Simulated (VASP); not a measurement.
These are PBE GGA, VASP's PBE PAW potentials (set 64) (plane waves; VASP) values and carry that method's errors.

VASP input:

### KPOINTS
```
Automatic mesh
0
Gamma
4 4 4
0 0 0
```

### POSCAR
```
Al2In2As4
1
    5.9477752418     0.0000000000     0.0000000000
    0.0000000000     5.9477752418     0.0000000000
    0.0000000000     0.0000000000     5.9643900613
Al As In
2 4 2
Direct
  0.0000000000   0.0000000000   1.0000000000
  0.5000000000   0.5000000000   1.0000000000
  0.2500000000   0.2500000000   0.2283208346
  0.7500000000   0.7500000000   0.2283208346
  0.7500000000   0.2500000000   0.7716791654
  0.2500000000   0.7500000000   0.7716791654
  0.5000000000   0.0000000000   0.5000000000
  0.0000000000   0.5000000000   0.5000000000
```

INCAR:
```
# general
SYSTEM  = Al2In2As4
PREC    = Accurate
ENCUT   = 400
LREAL   = .FALSE.
LASPH   = .TRUE.

# electronic loop
EDIFF   = 1E-6
NELM    = 100
ALGO    = Normal
LMAXMIX = 4

# smearing
ISMEAR  = 0
SIGMA   = 0.05

# functional
GGA     = PE

# output
LWAVE   = .TRUE.
LCHARG  = .FALSE.
```

POTCAR, in this order: Al As In_d (PBE.64 set). Program: vasp_std.

Output of the run:

### OSZICAR
```
       N       E                     dE             d eps       ncg     rms          rms(c)
DAV:   1     0.357280804820E+03    0.35728E+03   -0.18974E+04  1116   0.132E+03
DAV:   2     0.856525085751E+01   -0.34872E+03   -0.34044E+03  1193   0.338E+02
DAV:   3    -0.336030711654E+02   -0.42168E+02   -0.41301E+02  1467   0.131E+02
DAV:   4    -0.350285476585E+02   -0.14255E+01   -0.14231E+01  1329   0.270E+01
DAV:   5    -0.350853072602E+02   -0.56760E-01   -0.56753E-01  1781   0.527E+00    0.763E+00
DAV:   6    -0.341616823347E+02    0.92362E+00   -0.19568E+00  1488   0.151E+01    0.441E+00
DAV:   7    -0.340788138405E+02    0.82868E-01   -0.98108E-01  1688   0.484E+00    0.137E+00
DAV:   8    -0.340762624567E+02    0.25514E-02   -0.83021E-02  1554   0.273E+00    0.794E-01
DAV:   9    -0.340792535212E+02   -0.29911E-02   -0.10610E-02  1605   0.117E+00    0.195E-01
DAV:  10    -0.340794731363E+02   -0.21962E-03   -0.32299E-03  1596   0.603E-01    0.920E-02
DAV:  11    -0.340796800085E+02   -0.20687E-03   -0.54356E-04  1387   0.117E-01    0.640E-02
DAV:  12    -0.340796847664E+02   -0.47579E-05   -0.34541E-05  1571   0.435E-02    0.155E-02
DAV:  13    -0.340796879645E+02   -0.31981E-05   -0.12916E-05  1187   0.176E-02    0.916E-03
DAV:  14    -0.340796877956E+02    0.16890E-06   -0.14277E-06   917   0.680E-03
   1 F= -.34079688E+02 E0= -.34079688E+02  d E =-.120946E-11
```

File OUTCAR:
```
------------------------ aborting loop because EDIFF is reached ----------------------------------------
  FORCE on cell =-STRESS in cart. coord.  units (eV):
  Direction    XX          YY          ZZ          XY          YZ          ZX
  --------------------------------------------------------------------------------------
  Total       -0.1366984     -0.1366984     -0.1257644      0.0000000     -0.0000000      0.0000000
  in kB       -1.0380040     -1.0380040     -0.9549779      0.0000000     -0.0000000      0.0000000
  external PRESSURE =      -1.0103286 kB  Pullay stress =       0.0000000 kB
  volume of cell :      211.00
      direct lattice vectors                 reciprocal lattice vectors
     5.947775242  0.000000000  0.000000000     0.168130092  0.000000000  0.000000000
     0.000000000  5.947775242  0.000000000     0.000000000  0.168130092  0.000000000
     0.000000000  0.000000000  5.964390061     0.000000000  0.000000000  0.167661737
 POSITION                                       TOTAL-FORCE (eV/Angst)
 -----------------------------------------------------------------------------------
      0.00000      0.00000      0.00000         0.000000     -0.000000     -0.000000
      2.97389      2.97389      0.00000        -0.000000     -0.000000     -0.000000
      1.48694      1.48694      1.36179         0.000000      0.000000     -0.006198
      4.46083      4.46083      1.36179        -0.000000      0.000000     -0.006198
      4.46083      1.48694      4.60260        -0.000000      0.000000      0.006198
      1.48694      4.46083      4.60260         0.000000      0.000000      0.006198
      2.97389      0.00000      2.98220        -0.000000     -0.000000     -0.000000
      0.00000      2.97389      2.98220         0.000000     -0.000000      0.000000
 -----------------------------------------------------------------------------------
    total drift:                               -0.000000      0.000000     -0.000000
  FREE ENERGIE OF THE ION-ELECTRON SYSTEM (eV)
  ---------------------------------------------------
  free  energy   TOTEN  =       -34.0796877956 eV

  energy  without entropy=      -34.0796877956  energy(sigma->0) =      -34.07968780
```
(Selected blocks of OUTCAR.)
